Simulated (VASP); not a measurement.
All values below come from revPBE GGA, VASP's PBE PAW potentials (set 64) (plane waves; VASP 6.6.1).

Input for VASP

### POSCAR
```
PtSe2
1
    1.8679675128    -3.2354148870     0.0000000000
    1.8679675128     3.2354148870     0.0000000000
    0.0000000000     0.0000000000     8.0689346553
Pt Se
1 2
Direct
  0.0000000000   0.0000000000   0.0000000000
  0.3333330000   0.6666670000   0.1601593866
  0.6666670000   0.3333330000   0.8398406134
```

### KPOINTS
```
Automatic mesh
0
Gamma
7 7 3
0 0 0
```

**INCAR**
```
LREAL = .FALSE.   # projection in real space or not
NSW = 30   # most ionic steps
ENCUT = 520
GGA = RE   # revPBE
NELM = 100
LMAXMIX = 6   # l cut-off of mixed one-centre charges
ALGO = Normal
EDIFF = 1E-7
SIGMA = 0.05   # width (eV)
LASPH = .TRUE.   # aspherical one-centre terms
ISMEAR = 0   # Gaussian
IBRION = 2   # conjugate gradients
SYSTEM = PtSe2
EDIFFG = -0.01
LWAVE = .FALSE.
PREC = Accurate
ISIF = 4
LCHARG = .FALSE.
```

POTCAR, in this order: Pt Se (PBE.64 set). Program: vasp_std.

Without a dispersion term in the relaxation, distances and binding between the weakly bound layers, chains or molecules are unreliable, and so is what depends on them.

Task: What does the run give for the energy per atom (σ→0)?

Result: 
The energy per atom (σ→0) is -4.426 eV/atom.

### OSZICAR
```
...
DAV:   3    -0.132787107153E+02    0.41509E-03   -0.90244E-04   733   0.257E-01    0.553E-02
DAV:   4    -0.132785676353E+02    0.14308E-03   -0.39280E-04   719   0.130E-01    0.271E-02
DAV:   5    -0.132785374012E+02    0.30234E-04   -0.44495E-05   810   0.415E-02    0.947E-03
DAV:   6    -0.132785280171E+02    0.93841E-05   -0.10020E-05   824   0.204E-02    0.406E-03
DAV:   7    -0.132785261676E+02    0.18495E-05   -0.23330E-06   775   0.121E-02    0.205E-03
DAV:   8    -0.132785260416E+02    0.12593E-06   -0.77916E-07   691   0.821E-03    0.845E-04
DAV:   9    -0.132785260979E+02   -0.56224E-07   -0.60700E-08   594   0.235E-03
   6 F= -.13278526E+02 E0= -.13278526E+02  d E =-.121046E-02
```

The compound is PtSe2 in the 1T layered structure. This cell is one point of a volume scan, at 0.97 of the reference volume. Symmetry was kept, so distortions that lower it aren't found.
